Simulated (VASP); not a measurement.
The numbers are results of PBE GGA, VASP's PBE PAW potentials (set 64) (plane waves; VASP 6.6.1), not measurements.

Input for VASP

POSCAR:
```
Mg2Sn
1
   -0.0000000000     3.4053753740     3.4053753740
    3.4053753740     0.0000000000     3.4053753740
    3.4053753740     3.4053753740     0.0000000000
Mg Sn
2 1
Direct
  0.2793653383   0.2206346617   0.2206346617
  0.7500000000   0.7500000000   0.7500000000
  0.0000000000   1.0000000000   1.0000000000
```

**KPOINTS**
```
Automatic
0
gamma
  8 8 8
```

**INCAR**
```
SYSTEM  =  Mg2Sn
PREC  =  Accurate; ENCUT  =  480; LREAL  =  .FALSE.
LASPH  =  .TRUE.
EDIFF  =  1E-7; NELM  =  100; ALGO  =  Normal
LMAXMIX  =  4
ISMEAR  =  1; SIGMA  =  0.1
GGA  =  PE
ISIF  =  2
LWAVE  =  .FALSE.; LCHARG  =  .FALSE.
```

POTCAR, in this order: Mg Sn_d (PBE.64 set). Program: vasp_std.

Unless said otherwise, spin-orbit coupling is left out, though it shifts the bands of the heavy elements here.

**Question.** Estimate the energy per atom (σ→0), largest force, band gap (on the k-mesh).

**Answer.** 
```json
{
 "energy per atom (σ→0)": "-2.456 eV/atom",
 "band gap (on the k-mesh)": "none (metal, semimetal or under 0.01 eV)",
 "largest_force": "0.603 eV/Å"
}
```

**OSZICAR**
```
...
DAV:   8    -0.736810913288E+01   -0.12047E-02   -0.16573E-02  2965   0.172E+00    0.167E-01
DAV:   9    -0.736827092865E+01   -0.16180E-03   -0.16102E-03  3130   0.495E-01    0.505E-02
DAV:  10    -0.736827493672E+01   -0.40081E-05   -0.21024E-04  2625   0.931E-02    0.133E-02
DAV:  11    -0.736828842322E+01   -0.13487E-04   -0.44275E-05  2738   0.665E-02    0.104E-02
DAV:  12    -0.736828784241E+01    0.58081E-06   -0.28876E-06  3126   0.203E-02    0.551E-03
DAV:  13    -0.736828818472E+01   -0.34231E-06   -0.17490E-06  2940   0.138E-02    0.654E-04
DAV:  14    -0.736828810300E+01    0.81720E-07   -0.85070E-08  1821   0.283E-03
   1 F= -.73682881E+01 E0= -.73681930E+01  d E =-.285256E-03
```

The compound is Mg2Sn in the antifluorite structure. This cell was strained or had an atom moved on purpose.
